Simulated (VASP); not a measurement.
These are PBE GGA, VASP's PBE PAW potentials (set 64) (plane waves; VASP 6.6.1) values and carry that method's errors.

VASP input:

**INCAR**
```
# general
SYSTEM  = SiTe2
PREC    = Accurate
ENCUT   = 400
LREAL   = .FALSE.   # projection in real space or not
LASPH   = .TRUE.
NELECT  = 16.02

# electronic loop
EDIFF   = 1E-6   # SCF stop (eV)
NELM    = 100
ALGO    = Normal
LMAXMIX = 4

# smearing
ISMEAR  = 0
SIGMA   = 0.05

# functional
GGA     = PE   # PBE

# ions
ISIF    = 2

# output
LWAVE   = .FALSE.
LCHARG  = .FALSE.
```

KPOINTS:
```
Automatic mesh
0
Gamma
8 8 4
0 0 0
```

POSCAR:
```
SiTe2
1
    3.8004700000     0.0000000000     0.0000000000
   -1.9002350000     3.2913040000     0.0000000000
    0.0000000000     0.0000000000     7.0790900000
Si Te
1 2
Direct
  0.0000000000   0.0000000000   0.0000000000
  0.3333330000   0.6666670000   0.7734100000
  0.6666670000   0.3333330000   0.2265900000
```

POTCAR, in this order: Si Te (PBE.64 set). Program: vasp_std.

The run wrote:

**OSZICAR**
```
       N       E                     dE             d eps       ncg     rms          rms(c)
DAV:   1     0.527727387423E+02    0.52773E+02   -0.50697E+03   840   0.847E+02
DAV:   2    -0.782524542888E+01   -0.60598E+02   -0.56513E+02  1128   0.136E+02
DAV:   3    -0.114545152375E+02   -0.36293E+01   -0.35517E+01  1072   0.373E+01
DAV:   4    -0.115352668631E+02   -0.80752E-01   -0.80519E-01  1116   0.665E+00
DAV:   5    -0.115367167279E+02   -0.14499E-02   -0.14495E-02  1064   0.838E-01    0.905E+00
DAV:   6    -0.114743085824E+02    0.62408E-01   -0.89410E-02   920   0.205E+00    0.484E+00
DAV:   7    -0.114609934592E+02    0.13315E-01   -0.48922E-02  1020   0.146E+00    0.876E-01
DAV:   8    -0.114612460617E+02   -0.25260E-03   -0.56402E-03   972   0.555E-01    0.300E-01
DAV:   9    -0.114613577518E+02   -0.11169E-03   -0.48639E-04  1040   0.162E-01    0.101E-01
DAV:  10    -0.114613756733E+02   -0.17921E-04   -0.94255E-05   984   0.635E-02    0.165E-02
DAV:  11    -0.114613790111E+02   -0.33378E-05   -0.13589E-05  1028   0.250E-02    0.133E-02
DAV:  12    -0.114613801292E+02   -0.11181E-05   -0.30082E-06   912   0.124E-02    0.533E-03
DAV:  13    -0.114613808436E+02   -0.71443E-06   -0.72859E-07   672   0.617E-03
   1 F= -.11461381E+02 E0= -.11460217E+02  d E =-.232751E-02
```

File OUTCAR:
```
------------------------ aborting loop because EDIFF is reached ----------------------------------------
  FORCE on cell =-STRESS in cart. coord.  units (eV):
  Direction    XX          YY          ZZ          XY          YZ          ZX
  --------------------------------------------------------------------------------------
  Total        0.3070305      0.3070306      1.1422299      0.0000000     -0.0000000      0.0000000
  in kB        5.5553242      5.5553256     20.6671866      0.0000000     -0.0000000      0.0000000
  external PRESSURE =      10.5926122 kB  Pullay stress =       0.0000000 kB
  volume of cell :       88.55
      direct lattice vectors                 reciprocal lattice vectors
     3.800470000  0.000000000  0.000000000     0.263125350  0.151915472  0.000000000
    -1.900235000  3.291304000  0.000000000     0.000000000  0.303830944  0.000000000
     0.000000000  0.000000000  7.079090000     0.000000000  0.000000000  0.141261094
 POSITION                                       TOTAL-FORCE (eV/Angst)
 -----------------------------------------------------------------------------------
      0.00000      0.00000      0.00000        -0.000000      0.000000      0.000000
     -0.00000      2.19420      5.47504         0.000000     -0.000000     -0.234859
      1.90024      1.09710      1.60405        -0.000000      0.000000      0.234859
 -----------------------------------------------------------------------------------
    total drift:                                0.000000     -0.000000      0.000000
  FREE ENERGIE OF THE ION-ELECTRON SYSTEM (eV)
  ---------------------------------------------------
  free  energy   TOTEN  =       -11.4613808436 eV

  energy  without entropy=      -11.4590533360  energy(sigma->0) =      -11.46021709
```
(Selected blocks of OUTCAR.)

The cell is charged, with a uniform compensating background.

The structure comes from a computed database's SiTe2 entry (P-3m1); how it stands against other phases isn't given here. The cell was not relaxed at this level. The run is one of a series of settings (ISMEAR = 0, NELECT = 16.02, SIGMA = 0.05 against the base run), some of them coarse on purpose.
